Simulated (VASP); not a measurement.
All values below come from PBEsol GGA, VASP's PBE PAW potentials (set 64) (plane waves; VASP).

VASP input:

File POSCAR:
```
PrCo5
1
    5.0110000000     0.0000000000     0.0000000000
   -2.5055000000     4.3396530000     0.0000000000
    0.0000000000     0.0000000000     3.9820000000
Co Pr
5 1
Direct
  0.3333330000   0.6666670000   0.0000000000
  0.6666670000   0.3333330000   0.0000000000
  0.5000000000   0.0000000000   0.5000000000
  0.5000000000   0.5000000000   0.5000000000
  0.0000000000   0.5000000000   0.5000000000
  0.0000000000   0.0000000000   0.0000000000
```

**INCAR**
```
SYSTEM = PrCo5
PREC = Accurate
ENCUT = 300
EDIFF = 1E-6
NELM = 100
ALGO = Normal
LREAL = .FALSE.
LASPH = .TRUE.
ISMEAR = -1
SIGMA = 0.136
GGA = PS
LMAXMIX = 6
LWAVE = .FALSE.
LCHARG = .FALSE.
ISIF = 2
ISPIN = 2
MAGMOM = 3.0 3.0 3.0 3.0 3.0 2.0
LORBIT = 11
```

### KPOINTS
```
K-points
0
Gamma
 5 5 6
```

POTCAR, in this order: Co Pr (PBE.64 set). Program: vasp_std.

At this cut-off the stress carries a Pulay error, which pulls relaxed volumes low.

### Question
Estimate the energy per atom (σ→0), cell moment, pressure, band gap (on the k-mesh).

### Answer

```yaml
energy per atom (σ→0): -7.410 eV/atom
cell_moment: 7.14 μB
band gap (on the k-mesh): none (metal, semimetal or under 0.01 eV)
pressure: -13.42 GPa
```

OSZICAR:
```
...
DAV:  87    -0.449647313063E+02   -0.56119E-04   -0.53087E-05  4106   0.302E-02    0.320E-02
DAV:  88    -0.449647442348E+02   -0.12928E-04   -0.95909E-06  2237   0.125E-02    0.306E-02
DAV:  89    -0.449647663000E+02   -0.22065E-04   -0.13254E-05  2638   0.138E-02    0.302E-02
DAV:  90    -0.449647396577E+02    0.26642E-04   -0.18996E-06  2807   0.113E-02    0.317E-02
DAV:  91    -0.449647315815E+02    0.80762E-05   -0.51945E-07  1739   0.469E-03    0.325E-02
DAV:  92    -0.449647330533E+02   -0.14718E-05   -0.72895E-08  1720   0.280E-03    0.324E-02
DAV:  93    -0.449647323132E+02    0.74012E-06   -0.47926E-08  1720   0.155E-03
   1 F= -.44964732E+02 E0= -.44459610E+02  d E =-.101025E+01  mag=     7.1382
```

The structure comes from a measured PrCo5 entry of the Crystallography Open Database, whose conditions weren't checked. The cell was not relaxed at this level.

The cell moment is spin only, from one ferromagnetic start with Pr's 4f electrons in the valence, no Hubbard U and no spin–orbit coupling. The run ended with about 1.4 μB on each Co and a 4f spin moment of only 0.52 μB on Pr, parallel to Co. Localised 4f electrons would carry a larger spin moment, normally antiparallel to Co's, so this is not a reliable ground state of PrCo5. Energy, moment and pressure also depend on the broad Fermi–Dirac smearing (0.136 eV).
